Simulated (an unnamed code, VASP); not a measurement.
**Cross-check of PdS2 between VASP and the unnamed code**

One calculation is typed for both programs; each brings its own data sets. How far apart do they land? The cell is taken from a series of runs on this material, whose earlier steps may have relaxed, scaled, displaced or heated it; both programs get it as it stands.

Main program and level: unnamed code; plane waves, with VASP 6.6.1 beside it; PBEsol.

### 1. The starting structure

The cell holds 3 atoms: 1 Pd and 2 S. Its edges and angles: a = 3.828 Å, b = 3.828 Å, c = 30.000 Å, α = 90.0°, β = 90.0°, γ = 120.0°. Vacuum lies along c.

### 2. The unnamed code: zone-centre phonons, PBEsol

The unnamed code runs on its default PAW (the set named soft_2) files.

Second derivatives magnify differences that forces hide, and they need a tight electronic threshold.

input.yaml reads:

```yaml
crystal:
  lattice:
    - [3.8276359963, 0.0, 0.0]
    - [-1.9138179982, 3.3148300093, 0.0]
    - [0.0, 0.0, 30.0]
  atoms:
    - { symbol: Pd, position: [0.3333333333, 0.6666666667, 0.3333333333] }
    - { symbol: S, position: [0.6666666667, 0.3333333333, 0.3679734375] }
    - { symbol: S, position: [0.6666666667, 0.3333333333, 0.2986932292] }
  periodic: [true, true, false]
kpoints:
  mp_grid: { grid: [12, 12, 1] }
hamiltonian:
  xc: pbesol
scf:
  occupations: { method: methfessel_paxton, width: 0.15 }
output:
  eigenvalues: true
phonons:
  method: dfpt
```

Started as:

```console
$ dft run input.yaml --threads 8 --pin off --max-ram 14336MiB --backend cpu --events-out ev --progress --plain --runs-dir out
```

Numbers of over 12 decimals in the logs are rounded to 6 here.

Output:

```text
Engine: dft, aarch64-unknown-linux-gnu
Pseudopotentials: kind: paw
Pseudopotential: Pd, paw, valence charge 18, recommended cutoff 420 eV (normal), Pd.paw
Pseudopotential: S, paw, valence charge 6, recommended cutoff 420 eV (normal), S.paw
Functional definition: PBEsol
  exchange = pbesol_x
  correlation = pbesol_c
Crystal: 3 atoms, lattice volume = 380.639 Å³
Basis set: ecut = 420 eV, 7445 PW (Γ), exchange–correlation on 54×54×432 points (8 copies of the dense FFT grid, shifted against one another)
Bands: 19, of which v1, the nominal top of the filled ones, is band 15 counted from 1 (14 counted from 0)
Symmetry: 12 space group operations
k-points: 43 of 144 (irreducible under 2 space group operations, time reversal used)
Non-local potential: Pd, projectors of the file, l = 0: 2, l = 1: 2, l = 2: 2, l = 3: 1
Non-local potential: S, projectors of the file, l = 0: 2, l = 1: 2, l = 2: 2
PAW form: soft (Blöchl's): semilocal exchange-correlation on the pseudo side does not see the compensation charge
PAW frozen core: Pd, regenerated for the run's functional, and the local potential with it (the file was generated under x = pbe(κ = 0.804, μ = 0.219515), c = pbe(β = 0.066725))
PAW frozen core: S, regenerated for the run's functional, and the local potential with it (the file was generated under x = pbe(κ = 0.804, μ = 0.219515), c = pbe(β = 0.066725))
PAW one-centre angular grid: Pd, 590 points (default); XC on 64 Gauss nodes
PAW one-centre angular grid: S, 110 points (default); XC on 64 Gauss nodes
Initial density: superposition of atomic densities (neutral atoms: chi_scale 0, normalization atom), corrected by the library's trained network
Initial wavefunctions: pseudopotential atomic-orbital guess
Functional: x = pbesol(κ = 0.804, μ = 0.123457), c = pbesol(β = 0.046)
SCF iter   1: F=—  HF=-8676.289823 eV  |F-HF|=—  |Δ(HF+E_count)|=         —  Δρ=4.52e-3  dr2=1.20e-1  ethr=1.77e-3  ⟨swp⟩=12.7  Hψ=7094  notcnv=0
preconditioner: auto → LDOS  [metal: Δε(μ)=0.048 eV  Ē_g=8.695 eV  σ=0.150 eV  W_gap=0.26  n_scr=16 (ndim 8)  ℏωp=8.9 eV  f_vac=0.814  D(μ)=0.56/eV (n_scr^D=4)  β→1.0]
SCF iter   2: F=—  HF=-8676.288855 eV  |F-HF|=—  |Δ(HF+E_count)|=   9.68e-4  S|Δr|=    0.00e0  Δρ=3.49e-3  dr2=7.44e-2  ethr=4.02e-4  ⟨swp⟩=3.5  Hψ=2267  notcnv=0
SCF iter   3: F=—  HF=-8676.271115 eV  |F-HF|=—  |Δ(HF+E_count)|=   1.77e-2  S|Δr|=    0.00e0  Δρ=7.61e-4  dr2=2.87e-3  ethr=2.48e-4  ⟨swp⟩=2.3  Hψ=1490  notcnv=0
SCF iter   4: F=—  HF=-8676.270397 eV  |F-HF|=—  |Δ(HF+E_count)|=   7.18e-4  S|Δr|=    0.00e0  Δρ=1.21e-4  dr2=5.74e-5  ethr=9.56e-6  ⟨swp⟩=3.0  Hψ=1751  notcnv=0
SCF iter   5: F=—  HF=-8676.270456 eV  |F-HF|=—  |Δ(HF+E_count)|=   5.89e-5  S|Δr|=    0.00e0  Δρ=5.22e-5  dr2=1.41e-5  ethr=1.91e-7  ⟨swp⟩=3.0  Hψ=1838  notcnv=0
SCF iter   6: F=—  HF=-8676.270464 eV  |F-HF|=—  |Δ(HF+E_count)|=   7.24e-6  S|Δr|=    0.00e0  Δρ=9.08e-6  dr2=2.03e-7  ethr=4.69e-8  ⟨swp⟩=3.1  Hψ=1713  notcnv=0
SCF iter   7: F=—  HF=-8676.270552 eV  |F-HF|=—  |Δ(HF+E_count)|=   8.87e-5  S|Δr|=    0.00e0  Δρ=2.19e-6  dr2=9.37e-9  ethr=6.76e-10  ⟨swp⟩=3.2  Hψ=1832  notcnv=0
SCF iter   8: F=—  HF=-8676.270552 eV  |F-HF|=—  |Δ(HF+E_count)|=   1.84e-7  S|Δr|=    0.00e0  Δρ=1.88e-7  dr2=1.13e-10  ethr=3.12e-11  ⟨swp⟩=3.1  Hψ=1677  notcnv=0
SCF iter   9: F=-8676.270552 eV  HF=-8676.270552 eV  |F-HF|=2.11e-10  |Δ(HF+E_count)|=   1.75e-9  S|Δr|=    0.00e0  Δρ=3.46e-8  dr2=2.19e-12  ethr=1.00e-12  ⟨swp⟩=16.7  Hψ=6938  notcnv=0
SCF 1 converged in 9 iterations: F = -8676.270552 eV  dr2 = 2.19e-12
  greatest PAW one-centre occupation: 0.999 electrons in one spin orbital (limit 2), on the Pd atom at site 0 (counted from 0), in its partial waves of l = 0
DFPT response loops at Γ: preconditioner auto → none (partly filled bands, converged f_vac=0.810); β = 0.50; Broyden in place of MSR1
SCF converged after 9 iterations
Stability not checked: this state was not tested for a lower state beside it, because cold or Methfessel-Paxton smearing, or corrected tetrahedra, fill the levels in a way that the test cannot read (fill_not_monotonic; see scf.lower_state_search)
Free energy (F): -8676.270552 eV
Harris-Foulkes:  -8676.270552 eV  (|F-HF|=2.11e-10)
Internal energy: -8676.271498 eV  (E = F + TS)
E sigma→0 (E₀):  -8676.270789 eV
Entropy (-TS):   0.000946 eV (0.315 meV/atom)
Fermi energy:    -4.071289 eV
Step filling:    the computed levels leave a gap of 0.0000 eV = 0.0 smearing widths at the electron count; against every level under it full and every level over it empty, smearing changes F+E_penalty+E_count by -0.197 meV and its σ→0 estimate by -0.433 meV
--- Per-component energies (eV) ---
  E_band       = -724.578044
  E_kinetic    = 726.211161
  E_local      = -45001.345804  (includes V_loc(G=0)·N_el)
  E_nonlocal   = 278.318370
  E_hartree    = 21998.141223
  E_xc         = -358.163506
  E_vxc        = -383.574044  (∫ρ·V_xc dr)
  E_paw        = -4853.862539  (= ΣΔE_a)
  E_vpaw       = -340.470486  (= ΣTr[D̂ρ^β])
  E_aug_tail   = 0.000214  (compensation charges beyond the density's cutoff)
  E_ewald      = 18534.002960
  E_core_change = 0.426423  (= ΣΔE_core)
  E_smearing   = 0.000946  (= −TS)
  E_closure    = -0.000000  (closes the sum)
  Σ components = -8676.270552   (vs F -8676.270552, Δ=0.00e0)
--- Band table (eV; the first three rows and the last of 43) ---
  k-point 0: bands = [... 11 lower, -6.1688, -4.0732, -4.0732, -4.0645, -4.0645, -3.1332, -2.6354, -0.2891]
  k-point 1: bands = [... 11 lower, -6.2131, -4.4292, -4.2532, -4.2262, -4.0076, -3.0610, -2.2391, -0.2067]
  k-point 2: bands = [... 11 lower, -6.3622, -5.0858, -4.6710, -4.6418, -3.8356, -2.8600, -1.5032, 0.0312]
  k-point 42: bands = [... 11 lower, -7.3644, -7.0812, -6.0912, -6.0210, -3.4398, -1.8837, 1.3394, 1.5454]
--- Phonons (Γ-DFPT): 4 representative perturbations + reference, on 43 of 144 k-points (Σ response iterations 23) ---
  k mesh reduced under 2 symmetry operations, with k and −k counted as one. Each operation leaves every solved perturbation unchanged. A smaller set is not used because it would not reduce the number of displacements times k-points to solve
  ASR residual: 7.302e-5 → 0.000e0 eV/Å²; symmetrization residual: 1.227e-5 eV/Å²
  ASR residual per site (eV/Å²): 3.65e-5 7.30e-5 7.30e-5
  Γ frequencies (cm⁻¹): -118.95 -118.95 0.00 0.00 0.00 81.78 174.21 174.21 484.26
  non-analytic LO–TO correction: not included (Born effective charges unavailable; polar crystals: no LO–TO splitting at Γ)
```

The job ended after 28 s (8 threads of Arm Neoverse V2, shared host; peak memory 1.6 GiB).

[end of part 1 of 2]

[Lines on the potential files, build, host, timing and source positions are cut from VASP's logs without a mark.]

[Logs are printed without paths, hosts, clocks, repeated set-up lines and the standing remarks that a program may print on its own settings, such as how far it seeks lower states.]

[Hosts, paths, dates, database ids (printed as entryN), source tags and the programs' standing remarks are cut or masked in the printed files.]

[VASP runs that did not converge can be left out without a line of their own.]
